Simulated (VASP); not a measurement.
Given:

```
GdOs2Si2
1.0
   -2.09087     2.09087     4.83006
    2.09087    -2.09087     4.83006
    2.09087     2.09087    -4.83006
Gd Si Os
1 2 2
Cartesian
  0.00000   0.00000   0.00000
  0.00000   0.00000   6.09621
  0.00000   0.00000   3.56391
  0.00000   2.09087   2.41503
  2.09087   0.00000   2.41503
```

These are PBEsol GGA, VASP's PBE PAW potentials (set 64) (plane waves; VASP) values and carry that method's errors. Run with 300 eV cut-off, 5×5×5 Γ-centred mesh, Gaussian smearing of 0.27 eV, potentials Gd Si Os.

At this cut-off the stress carries a Pulay error, which pulls relaxed volumes low. The run has a spin-polarised start.

### Question
The ions, cell shape and volume are relaxed. What does this cell relax into?

### Answer

```
GdOs2Si2
1.0
   -2.07132     2.07132     4.82328
    2.07132    -2.07132     4.82328
    2.07132     2.07132    -4.82328
Gd Si Os
1 2 2
Direct
  0.00000   0.00000   0.00000
  0.62814   0.62814   0.00000
  0.37186   0.37186   0.00000
  0.75000   0.25000   0.50000
  0.25000   0.75000   0.50000
```
Space group I4/mmm (139), at a tolerance of 0.03 Å. The cell ends with 7.07 μB, on the sites 6.81 -0.01 -0.01 0.00 0.00 μB.

### Question
How do energy and volume change from the first to the last step?

### Answer
The energy (σ→0) changes by -4.7 meV/atom and the volume by -2.0 %, in 9 ionic steps.

| step | E(σ→0) (eV) | max force (eV/Å) | pressure (GPa) | volume (Å³) |
|---|---|---|---|---|
| 1 | -51.6131 | 0.235 | -2.99 | 84.46 |
| 2 | -51.5908 | 0.610 | 6.28 | 80.67 |
| 3 | -51.6298 | 0.376 | 0.36 | 82.98 |
| 4 | -51.6366 | 0.083 | 0.16 | 82.76 |
| 5 | -51.6366 | 0.002 | 0.08 | 82.70 |
| 6 | -51.6366 | 0.010 | 0.06 | 82.70 |
| 7 | -51.6365 | 0.004 | -0.02 | 82.75 |
| 8 | -51.6362 | 0.000 | -0.09 | 82.79 |
| 9 | -51.6364 | 0.002 | -0.06 | 82.77 |

The structure comes from a computed database's GdOs2Si2 entry (I4/mmm); how it stands against other phases isn't given here. This run relaxes it. Symmetry was kept, so distortions that lower it aren't found. The k-mesh is coarse (spacing up to 0.43 per Å, 2π included), so the numbers may not be converged in it. The run is one of a series of settings (EDIFFG = -0.01, IBRION = 2, ISIF = 3, NSW = 50 against the base run), some of them coarse on purpose.
